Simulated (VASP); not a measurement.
# AgF (P6_3mc) in VASP: further runs

One crystal, AgF, is run at these levels: PBE, r2SCAN; tasks: single point.

Everything below comes from runs of VASP 6.6.1. Logs are shortened: lines on timing, memory, paths and dates and some standing lists are left out, and cuts for length are marked.

### 1 The structure

It takes space group P6_3mc (No. 186, hexagonal). The conventional cell has a = 3.086 Å, b = 3.086 Å, c = 7.444 Å, α = 90.00°, β = 90.00°, γ = 120.00°. Ag (site symmetry 3m) is surrounded by 4 F at 2.15 to 2.38 Å. F (site symmetry 3m) has 4 Ag at 2.15 to 2.38 Å as nearest neighbours.

The cell was built by a generator and needn't be a form met in nature.

### 2 Single point, PBE

Input file INCAR:

```
SYSTEM = AgF
PREC     = Accurate       ! precision mode
ENCUT    = 520            ! plane-wave cutoff, eV
EDIFF    = 1E-7           ! SCF threshold, eV
ISMEAR   = -1             ! smearing method
SIGMA    = 0.02           ! smearing width, eV
LREAL    = .False.        ! projectors in reciprocal space
LASPH    = .True.         ! aspherical terms in the spheres
NELM     = 100            ! most SCF steps
ALGO     = Normal         ! electronic algorithm
ISIF     = 2              ! what is computed and relaxed
LWAVE    = .False.        ! write WAVECAR
LCHARG   = .True.         ! write CHGCAR
GGA      = PE             ! functional
LELF     = .True.         ! ELF
LVHAR    = .True.       
NBANDS   = 26             ! bands
```

Input file KPOINTS:

```
regular mesh
0
Gamma
  12 12 4
  0 0 0
```

Input file POSCAR:

```
AgF
1.0
    3.0859289539      0.0000000000      0.0000000000
   -1.5429644770      2.6724928684      0.0000000000
    0.0000000000      0.0000000000      7.4438725527
Ag F
2 2
Direct
    0.3333333333      0.6666666667      0.0432209591
    0.6666666667      0.3333333333      0.5432209591
    0.3333333333      0.6666666667      0.3317790409
    0.6666666667      0.3333333333      0.8317790409
```

Potentials or basis: VASP PAW PBE potentials, release 64 (Ag, F).

The run is started by

```sh
> cat potpaw_PBE.64/Ag/POTCAR potpaw_PBE.64/F/POTCAR > POTCAR
> mpirun -np 1 vasp_std > vasp.out
```

OUTCAR:

```text
SYSTEM = AgF
   PREC = Accurate
   ENCUT = 520
   EDIFF = 1E-7
   ISMEAR = -1
   LREAL = .False.
   LASPH = .True.
   NELM = 100
   ISIF = 2
   GGA = PE

 ion  position               nearest neighbor table
   1  0.333  0.667  0.043-   3 2.15   4 2.38   4 2.38   4 2.38
   2  0.667  0.333  0.543-   4 2.15   3 2.38   3 2.38   3 2.38
   3  0.333  0.667  0.332-   1 2.15   2 2.38   2 2.38   2 2.38
   4  0.667  0.333  0.832-   2 2.15   1 2.38   1 2.38   1 2.38

  LATTYP: Found a hexagonal cell.
 ALAT       =     3.0859289539
 C/A-ratio  =     2.4121982923

  Lattice vectors:

 A1 = (   3.0859289539,   0.0000000000,   0.0000000000)
 A2 = (  -1.5429644770,   2.6724928684,   0.0000000000)
 A3 = (   0.0000000000,   0.0000000000,   7.4438725527)

Analysis of symmetry for initial positions (statically):
=====================================================================
 Subroutine PRICEL returns:
 Original cell was already a primitive cell.

 Routine SETGRP: Setting up the symmetry group for a
 hexagonal supercell.

 Subroutine GETGRP returns: Found 12 space group operations
 (whereof  6 operations were pure point group operations)
 out of a pool of 24 trial point group operations.

The static configuration has the point symmetry C_3v.
 The point group associated with its full space group is C_6v.

Analysis of symmetry for dynamics (positions and initial velocities):
=====================================================================
 Subroutine PRICEL returns:
 Original cell was already a primitive cell.

 Routine SETGRP: Setting up the symmetry group for a
 hexagonal supercell.

 Subroutine GETGRP returns: Found 12 space group operations
 (whereof  6 operations were pure point group operations)
 out of a pool of 24 trial point group operations.

The dynamic configuration has the point symmetry C_3v.
 The point group associated with its full space group is C_6v.

 Subroutine INISYM returns: Found 12 space group operations
 (whereof  6 operations are pure point group operations),
 and found     1 'primitive' translations

----------------------------------------------------------------------------------------

                                     Primitive cell

  volume of cell :      61.3905

  direct lattice vectors                    reciprocal lattice vectors
     3.085928954  0.000000000  0.000000000     0.324051530  0.187091238  0.000000000
    -1.542964477  2.672492868  0.000000000     0.000000000  0.374182477  0.000000000
     0.000000000  0.000000000  7.443872553     0.000000000  0.000000000  0.134338678
[... 90 lines left out ...]
   EDIFFG = 0.1E-05   stopping-criterion for IOM
   NSW    =      0    number of steps for IOM
   IBRION =     -1    ionic relax: 0-MD 1-quasi-New 2-CG
   NFREE  =      0    steps in history (QN), initial steepest desc. (CG)
   ISIF   =      2    stress and relaxation
   ISYM   =      2    0-nonsym 1-usesym 2-fastsym
   POTIM  = 0.5000    time-step for ionic-motion
   TEBEG  =    0.0;   TEEND  =   0.0 temperature during run
   PSTRESS=    0.0 pullay stress
   NELECT =      36.0000    total number of electrons
   NUPDOWN=      -1.0000    fix difference up-down
   EMIN   =  10.00;   EMAX   =-10.00  energy-range for DOS
   EFERMI =   0.00;   METHOD = LEGACY
   ISMEAR =    -1;   SIGMA  =   0.02  broadening in eV -4-tet -1-fermi 0-gaus
   EFERMI_NEDOS =   21; number of points for ismear=-14 and -15
   IALGO  =     38    algorithm
   IMIX   =      4    mixing-type and parameters
     AMIX     =   0.40;   BMIX     =  1.00
     AMIX_MAG =   1.60;   BMIX_MAG =  1.00
  volume/ion in A,a.u.               =      15.35       103.57
  Fermi-wavevector in a.u.,A,eV,Ry     =   1.370278  2.589449 25.547121  1.877660
  Thomas-Fermi vector in A             =   2.496078
   LORBIT       =      0    0 simple, 1 ext, 2 COOP (PROOUT), +10 PAW based schemes
   GGA     = PE    functional components
   LHFCALC =     F    Hartree Fock is set to
   AEXX    =    0.0000 exact exchange contribution
   IVDW    =     0    specifies the selected vdW correction
   LEPSILON=     F    determine dielectric tensor
   LRPA    =     F    only Hartree local field effects (RPA)
 non-spin polarized calculation
  energy-cutoff  :      520.00
  volume of cell :       61.39
 maximum number of plane-waves:      1678
 NGX is ok and might be reduce to    24
   NGX = 11   NGY = 11   NGZ = 27

 number of electron      35.9999983 magnetization

 Free energy of the ion-electron system (eV)
  ---------------------------------------------------
  ext. energy  EPLUGINS =         0.00000000
  ---------------------------------------------------
  free energy    TOTEN  =       -12.66990463 eV

  energy without entropy =      -12.66990381  energy(sigma->0) =      -12.66990422

 E-fermi :   2.8743     XC(G=0): -10.4293

 val. band max:        2.6518472412   @ k =   0.4167  -0.0000   0.0000
 cond. band min:       3.0239723021   @ k =   0.0000   0.0000   0.0000
 fundamental gap:      0.3721250608
 Fermi energy:         2.8743311262

 k-point     1 :       0.0000    0.0000    0.0000
  band No.  band energies     occupation
      1     -19.1798      2.00000
      2     -19.0928      2.00000
      3      -2.7118      2.00000
      4      -2.3112      2.00000
      5      -0.6241      2.00000
      6      -0.6241      2.00000
[... 685 lines left out ...]
     25      17.8069      0.00000
     26      18.2198      0.00000

 [... further k-points ...]

------------------------ aborting loop because EDIFF is reached ----------------------------------------

  FORCE on cell =-STRESS in cart. coord.  units (eV):
  Direction    XX          YY          ZZ          XY          YZ          ZX
  --------------------------------------------------------------------------------------
  -------------------------------------------------------------------------------------
  Total        1.1825507      1.1825507      1.8009000     -0.0000000     -0.0000000      0.0000000
  in kB       30.8623459     30.8623459     47.0000993     -0.0000000     -0.0000000      0.0000000
  external PRESSURE =      36.2415971 kB  Pullay stress =       0.0000000 kB

 VOLUME and BASIS-vectors are now :
 -----------------------------------------------------------------------------
  energy-cutoff  :      520.00
  volume of cell :       61.39
      direct lattice vectors                 reciprocal lattice vectors
     3.085928954  0.000000000  0.000000000     0.324051530  0.187091238  0.000000000
    -1.542964477  2.672492868  0.000000000     0.000000000  0.374182477  0.000000000
     0.000000000  0.000000000  7.443872553     0.000000000  0.000000000  0.134338678

 POSITION                                       TOTAL-FORCE (eV/Angst)
 -----------------------------------------------------------------------------------
     -0.00000      1.78166      0.32173        -0.000000     -0.000000      0.082833
      1.54296      0.89083      4.04367         0.000000      0.000000      0.082833
     -0.00000      1.78166      2.46972         0.000000      0.000000     -0.082833
      1.54296      0.89083      6.19166        -0.000000     -0.000000     -0.082833
 -----------------------------------------------------------------------------------
    total drift:                               -0.000000      0.000000      0.001683

  FREE ENERGIE OF THE ION-ELECTRON SYSTEM (eV)
  ---------------------------------------------------
  free  energy   TOTEN  =       -12.6699046316 eV

  energy  without entropy=      -12.6699038099  energy(sigma->0) =      -12.66990422
```

stdout:

```text
POSCAR found type information on POSCAR AgF
 POSCAR found :  2 types and       4 ions
 scaLAPACK will be used
 LDA part: xc-table for (Slater+PW92), standard interpolation
 POSCAR, INCAR and KPOINTS ok, starting setup
 FFT: planning ... GRIDC
 FFT: planning ... GRID_SOFT
 FFT: planning ... GRID
 WAVECAR not read
 entering main loop
```

It took 32 s on 1 thread of Intel Xeon 6975P-C (Granite Rapids), shared host; peak memory 0.22 GiB.

Results:

```yaml
Free_energy: -12.6699 eV
Pressure: 3.6 GPa
Largest_force: 0.083 eV/Å
Band_gap_on_the_k_mesh: 0.37 eV, indirect (least direct gap 0.77 eV)
```

Forces in eV/Å, atoms in the order of the input:
```
Ag   0.000  0.000  0.083
Ag   0.000  0.000  0.083
F    0.000  0.000 -0.083
F    0.000  0.000 -0.083
```

Levels at points of the mesh, in eV from the valence-band top:
| k point | band 15 | band 16 | band 17 | band 18 | band 19 | band 20 | band 21 | band 22 |
| --- | --- | --- | --- | --- | --- | --- | --- | --- |
| (0.00, 0.00, 0.00) | -1.33 | -1.33 | -0.40 | -0.40 | 0.37 | 3.60 | 5.97 | 11.31 |
| (0.50, 0.00, 0.00) | -0.92 | -0.23 | -0.23 | -0.17 | 5.03 | 5.36 | 6.68 | 7.92 |
| (0.00, 0.00, 0.50) | -0.75 | -0.75 | -0.75 | -0.75 | 1.69 | 1.69 | 8.45 | 8.45 |
| (0.50, 0.00, 0.50) | -0.66 | -0.66 | -0.38 | -0.38 | 5.08 | 5.08 | 7.25 | 7.25 |

A k mesh can miss the band edges. As with any semilocal functional, this PBE gap is likely too small.

### 3 Single point, r2SCAN (epitaxial_xy strain +2.0%)

Input file POSCAR:

```
AgF
1.0
    3.1476475330      0.0000000000      0.0000000000
   -1.5738237665      2.7259427257      0.0000000000
    0.0000000000      0.0000000000      7.3800151809
Ag F
2 2
Direct
    0.3333333333      0.6666666667      0.0415630777
    0.6666666667      0.3333333333      0.5415630777
    0.3333333333      0.6666666667      0.3334369223
    0.6666666667      0.3333333333      0.8334369223
```

Input file INCAR.step1:

```
ALGO = Normal
EDIFF = 1E-4
ENCUT = 520
GGA = PE
ISMEAR = 0
LASPH = True
LCHARG = False
LREAL = False
LWAVE = True
NBANDS = 26
NELM = 100
PREC = Accurate
SIGMA = 0.01
```

Input file INCAR.step2:

```
ALGO = Normal
EDIFF = 1E-6
ENCUT = 520
ISIF = 2
ISMEAR = 0
ISTART = 1
LASPH = True
LCHARG = False
LMIXTAU = True
LREAL = False
LWAVE = False
METAGGA = R2SCAN
NBANDS = 26
NELM = 100
PREC = Accurate
SIGMA = 0.01
```

Input file KPOINTS:

```
k-points
0
Gamma
  12 12 4
```

Potentials or basis: VASP PAW PBE potentials, release 64 (Ag, F).

The run is started by

```sh
> cat potpaw_PBE.64/Ag/POTCAR potpaw_PBE.64/F/POTCAR > POTCAR
> cp INCAR.step1 INCAR
> mpirun -np 1 vasp_std > vasp.out
> cp INCAR.step2 INCAR
> mpirun -np 1 vasp_std > vasp.out
```

It took 2.3 min on 1 thread of Intel Xeon 6975P-C (Granite Rapids), shared host; peak memory 0.22 GiB.

It converged, with:

```
Free energy            : -53.2127 eV
Pressure               : -0.7 GPa
Largest force          : 0.007 eV/Å
Band gap on the k mesh : 0.72 eV, indirect (least direct gap 1.14 eV)
```

Forces in eV/Å, atoms in the order of the input:
```
Ag   0.000  0.000  0.007
Ag   0.000  0.000  0.007
F    0.000  0.000 -0.007
F    0.000  0.000 -0.007
```

Stress tensor (GPa, compression positive):
```
-1.16  0.00  0.00
 0.00 -1.16  0.00
 0.00  0.00  0.19
```

Levels at points of the mesh, in eV from the valence-band top:
```tsv
k point	band 14	band 15	band 16	band 17	band 18	band 19	band 20	band 21	band 22	band 23
(0.00, 0.00, 0.00)	-1.57	-1.31	-1.31	-0.42	-0.42	0.72	4.00	6.33	12.02	14.22
(0.50, 0.00, 0.00)	-1.05	-0.97	-0.25	-0.25	-0.22	5.59	5.85	6.98	8.33	11.78
(0.00, 0.00, 0.50)	-1.85	-0.76	-0.76	-0.76	-0.76	2.03	2.03	8.94	8.94	18.00
(0.50, 0.00, 0.50)	-1.08	-0.67	-0.67	-0.38	-0.38	5.60	5.60	7.57	7.57	13.29
```

Caveat: the PAW data sets were made with another functional, which shifts forces and pressure a little.

### 4 Single point, PBE (hydrostatic strain +3.0%)

Input file INCAR:

```
SYSTEM = AgF
ALGO     = Normal         ! electronic algorithm
EDIFF    = 1E-6           ! SCF threshold, eV
ENCUT    = 520            ! plane-wave cutoff, eV
GGA      = PE             ! functional
ISIF     = 2              ! what is computed and relaxed
ISMEAR   = -1             ! smearing method
LASPH    = .True.         ! aspherical terms in the spheres
LCHARG   = .False.        ! write CHGCAR
LREAL    = .False.        ! projectors in reciprocal space
LWAVE    = .False.        ! write WAVECAR
NBANDS   = 26             ! bands
NELM     = 100            ! most SCF steps
PREC     = Accurate       ! precision mode
SIGMA    = 0.02           ! smearing width, eV
```

Input file KPOINTS:

```
k-points
0
Gamma
  12 12 4
  0 0 0
```

Input file POSCAR:

```
AgF
1.0
    3.1785068225      0.0000000000      0.0000000000
   -1.5892534113      2.7526676544      0.0000000000
    0.0000000000      0.0000000000      7.6671887293
Ag F
2 2
Direct
    0.3333333333      0.6666666667      0.0425556246
    0.6666666667      0.3333333333      0.5425556246
    0.3333333333      0.6666666667      0.3324443754
    0.6666666667      0.3333333333      0.8324443754
```

The run is started by

```sh
> cat potpaw_PBE.64/Ag/POTCAR potpaw_PBE.64/F/POTCAR > POTCAR
> mpirun -np 1 vasp_std > vasp.out
```

Run time: 28 s. Hardware: 1 thread of Intel Xeon 6975P-C (Granite Rapids), shared host; peak memory 0.22 GiB.

It converged, with:

| Property | Result |
| --- | --- |
| Free energy | -12.6946 eV |
| Pressure | -2.1 GPa |
| Largest force | 0.076 eV/Å |
| Band gap on the k mesh | 0.40 eV, indirect (least direct gap 0.72 eV) |

Forces in eV/Å, atoms in the order of the input:
```
Ag   0.000  0.000  0.076
Ag   0.000  0.000  0.076
F    0.000  0.000 -0.076
F    0.000  0.000 -0.076
```

Stress tensor (GPa, compression positive):
```
-0.49  0.00  0.00
 0.00 -0.49  0.00
 0.00  0.00 -5.19
```

Levels at points of the mesh, in eV from the valence-band top:
```csv
k point,band 14,band 15,band 16,band 17,band 18,band 19,band 20,band 21,band 22,band 23
"(0.00, 0.00, 0.00)",-1.35,-1.14,-1.14,-0.32,-0.32,0.40,3.43,5.97,11.00,13.38
"(0.50, 0.00, 0.00)",-0.93,-0.85,-0.20,-0.18,-0.17,5.09,5.35,6.29,7.42,11.16
"(0.00, 0.00, 0.50)",-1.65,-0.62,-0.62,-0.62,-0.62,1.68,1.68,8.27,8.27,16.79
"(0.50, 0.00, 0.50)",-0.95,-0.55,-0.55,-0.35,-0.35,5.10,5.10,6.84,6.84,12.46
```

A k mesh can miss the band edges.

### 5 Overview

```csv
level,cell,smearing,gap on the mesh (eV),pressure (GPa),largest force (eV/Å)
PBE,as given,fermi-dirac 0.02 eV,0.37,3.6,0.08
r2SCAN,epitaxial_xy strain +2.0%,gaussian 0.01 eV,0.72,-0.7,0.01
PBE,hydrostatic strain +3.0%,fermi-dirac 0.02 eV,0.40,-2.1,0.08
```

Alike in all rows: task single point; potentials or basis VASP PAW PBE potentials, release 64 (Ag, F); no spin polarisation; k mesh 12 × 12 × 4; cutoff (eV) 520.

Caveats: the PAW data sets were made with another functional, which shifts forces and pressure a little (some runs).

Absolute energies hang on the potentials; compare differences alone.
